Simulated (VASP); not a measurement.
Output of a VASP run:

OSZICAR:
```
...
DAV:   4    -0.132111707906E+02    0.31068E-01   -0.74647E-02   822   0.208E+00    0.278E-01
DAV:   5    -0.132110447317E+02    0.12606E-03   -0.10934E-02   830   0.855E-01    0.189E-01
DAV:   6    -0.132102321584E+02    0.81257E-03   -0.81269E-04  1001   0.211E-01    0.101E-01
DAV:   7    -0.132096273602E+02    0.60480E-03   -0.52409E-04   903   0.116E-01    0.458E-02
DAV:   8    -0.132094768711E+02    0.15049E-03   -0.17495E-04   902   0.568E-02    0.484E-02
DAV:   9    -0.132097414220E+02   -0.26455E-03   -0.35021E-04   785   0.765E-02    0.126E-02
DAV:  10    -0.132100113473E+02   -0.26993E-03   -0.33938E-05   711   0.346E-02    0.165E-02
DAV:  11    -0.132101884521E+02   -0.17710E-03   -0.97176E-06   701   0.202E-02    0.569E-03
DAV:  12    -0.132102612038E+02   -0.72752E-04   -0.31127E-06   726   0.972E-03    0.228E-03
DAV:  13    -0.132103300413E+02   -0.68838E-04   -0.16021E-06   659   0.836E-03    0.132E-03
DAV:  14    -0.132103380102E+02   -0.79689E-05   -0.57246E-07   724   0.555E-03
   6 F= -.13210338E+02 E0= -.13210338E+02  d E =-.497652E-01
       N       E                     dE             d eps       ncg     rms          rms(c)
DAV:   1    -0.132109261855E+02   -0.59614E-03   -0.79974E-02   646   0.178E+00    0.210E-01
DAV:   2    -0.132107344905E+02    0.19169E-03   -0.50997E-03   704   0.775E-01    0.960E-02
DAV:   3    -0.132105122657E+02    0.22222E-03   -0.27154E-04   884   0.187E-01    0.629E-02
DAV:   4    -0.132103805727E+02    0.13169E-03   -0.26174E-04   884   0.183E-01    0.158E-02
DAV:   5    -0.132103799078E+02    0.66490E-06   -0.57199E-05   795   0.657E-02
   7 F= -.13210380E+02 E0= -.13210380E+02  d E =-.498071E-01
       N       E                     dE             d eps       ncg     rms          rms(c)
DAV:   1    -0.132520869853E+02   -0.41706E-01   -0.13032E+00   774   0.863E+00    0.103E+00
DAV:   2    -0.132254377901E+02    0.26649E-01   -0.82545E-02   818   0.280E+00    0.607E-01
DAV:   3    -0.132165841827E+02    0.88536E-02   -0.15082E-02   906   0.985E-01    0.295E-01
DAV:   4    -0.132135163714E+02    0.30678E-02   -0.38321E-03   901   0.739E-01    0.730E-02
DAV:   5    -0.132132758270E+02    0.24054E-03   -0.72427E-04   918   0.223E-01    0.367E-02
DAV:   6    -0.132131566260E+02    0.11920E-03   -0.11161E-04   916   0.116E-01    0.131E-02
DAV:   7    -0.132131643445E+02   -0.77185E-05   -0.55023E-05   790   0.452E-02
   8 F= -.13213164E+02 E0= -.13213164E+02  d E =-.278444E-02
       N       E                     dE             d eps       ncg     rms          rms(c)
DAV:   1    -0.132166342145E+02   -0.34776E-02   -0.10796E-01   765   0.247E+00    0.293E-01
DAV:   2    -0.132146664865E+02    0.19677E-02   -0.65333E-03   902   0.934E-01    0.173E-01
DAV:   3    -0.132140296251E+02    0.63686E-03   -0.12016E-03   938   0.362E-01    0.838E-02
DAV:   4    -0.132138434886E+02    0.18614E-03   -0.34727E-04  1008   0.236E-01    0.207E-02
DAV:   5    -0.132138557230E+02   -0.12234E-04   -0.81863E-05   913   0.778E-02    0.938E-03
DAV:   6    -0.132138966284E+02   -0.40905E-04   -0.68529E-06   600   0.282E-02    0.269E-03
DAV:   7    -0.132139190338E+02   -0.22405E-04   -0.35537E-06   623   0.138E-02    0.441E-03
DAV:   8    -0.132139458800E+02   -0.26846E-04   -0.36019E-06   632   0.114E-02    0.139E-03
DAV:   9    -0.132139617717E+02   -0.15892E-04   -0.24614E-06   717   0.766E-03    0.103E-03
DAV:  10    -0.132139713197E+02   -0.95480E-05   -0.72786E-07   699   0.441E-03
   9 F= -.13213971E+02 E0= -.13213971E+02  d E =-.359141E-02
```

### OUTCAR
```
------------------------ aborting loop because EDIFF is reached ----------------------------------------
  FORCE on cell =-STRESS in cart. coord.  units (eV):
  Direction    XX          YY          ZZ          XY          YZ          ZX
  --------------------------------------------------------------------------------------
  Total       -0.0167310     -0.0167310      0.0050469      0.0000000      0.0000000     -0.0000000
  in kB       -0.1062555     -0.1062555      0.0320520      0.0000000      0.0000000     -0.0000000
  external PRESSURE =      -0.0601530 kB  Pullay stress =       0.0000000 kB
  volume of cell :      252.28
      direct lattice vectors                 reciprocal lattice vectors
     3.700381886  0.000000000 -0.000000000     0.270242378  0.156024501  0.000000000
    -1.850190943  3.204624900  0.000000000    -0.000000000  0.312049001 -0.000000000
    -0.000000000  0.000000000 21.274391018     0.000000000 -0.000000000  0.047004871
  FREE ENERGIE OF THE ION-ELECTRON SYSTEM (eV)
  ---------------------------------------------------
  free  energy   TOTEN  =       -13.2139713197 eV

  energy  without entropy=      -13.2139713197  energy(sigma->0) =      -13.21397132

 reached required accuracy - stopping structural energy minimisation
```
(Selected blocks of OUTCAR.)

POSCAR:
```
SnS2 monolayer
1
    3.7017505241     0.0000000000     0.0000000000
   -1.8508752621     3.2058102792     0.0000000000
    0.0000000000     0.0000000000    21.2586617921
S Sn
2 1
Direct
  0.6666670000   0.3333330000   0.4221640000
  0.3333330000   0.6666670000   0.5778360000
  0.0000000000   0.0000000000   0.5000000000
```

Problem. Reconstruct the remaining input files.

Solution. Several could match; the one computed here: the input of the run itself, PBE GGA, plane waves, VASP's PBE PAW potentials (set 64).

**KPOINTS**
```
Automatic mesh
0
Gamma
12 12 1
0 0 0
```

### INCAR
```
LCHARG  =  F
GGA  =  PE   ! PBE
ALGO  =  Normal   ! blocked Davidson
LREAL  =  F   ! projection in real space or not
NELMIN  =  4
EDIFF  =  1E-5
ENCUT  =  400   ! plane-wave cut-off (eV)
SYSTEM  =  SnS2 monolayer
NELM  =  100
LMAXMIX  =  4
LASPH  =  T   ! aspherical one-centre terms
EDIFFG  =  -0.03   ! ionic stop
SIGMA  =  0.05   ! width (eV)
LWAVE  =  T
NSW  =  50   ! most ionic steps
ISIF  =  4   ! ions and shape, fixed volume
ISMEAR  =  0
PREC  =  Normal
IBRION  =  2   ! conjugate gradients
```

POTCAR, in this order: S Sn_d (PBE.64 set). Program: vasp_std.

The cell is a sheet with vacuum, built from SnS2 (1T layered).
